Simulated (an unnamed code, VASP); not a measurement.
CuW: VASP beside the unnamed code

```
Cu W
1.0
     0.00000    2.57151    2.57151
     2.57151    0.00000    2.57151
     2.57151    2.57151    0.00000
Cu W
1 1
Direct
  0.00000 0.00000 0.00000
  0.25000 0.25000 0.25000
```

Change from the starting cell: species swapped into the InP type (F-43m, No. 216).

Alike in both runs: task relaxation of cell and atoms; functional PBE; k mesh 6 × 6 × 6; occupations gaussian, width 0.1 eV; no spin polarisation.

|  | VASP | unnamed code |
| --- | --- | --- |
| version | VASP 6.6.1 | unnamed code |
| potentials or method | VASP PAW PBE potentials, release 64 (Cu, W_sv) | scalar-relativistic, plane waves, PAW |
| plane-wave cutoff (eV) | 600 | 420 |
| valence electrons in the cell | 25 | 33 |

The unnamed code gave:

- gap on the k mesh at the Fermi level, each at its own relaxed structure (eV): none
- relaxed volume (Å³/atom): 19.96
- relaxed cell length with the largest relative difference (Å): 3.836
- energy change over the relaxation (meV/atom): -227

**Question.** What did VASP give for the same quantities?

**Answer.** gap on the k mesh at the Fermi level, each at its own relaxed structure (eV): none; relaxed volume (Å³/atom): 20.05; relaxed cell length with the largest relative difference (Å): 3.842; energy change over the relaxation (meV/atom): -238.

A gap of «none» marks a metal or a gap that the smearing closes. The two sets of potentials don't hold the same shells in valence.

Caveats: the volume moved by over 15 % (VASP). Spin-orbit coupling is left out, which matters for the levels of W.

Time and hardware:

- unnamed code: 11 s of wall time on 1 thread of an Intel Xeon Platinum 8259CL (Skylake/Cascade Lake), started by `dft run input.yaml --threads 1 --pin off --max-ram 2560MiB --backend cpu --events-out ev --progress --plain --runs-dir out`.

Each time is that of a single run on a shared host, so it is rough. The unnamed code's time covers its whole relaxation, of 5 steps. The unnamed code was a development build. These times show the scale of the cost.
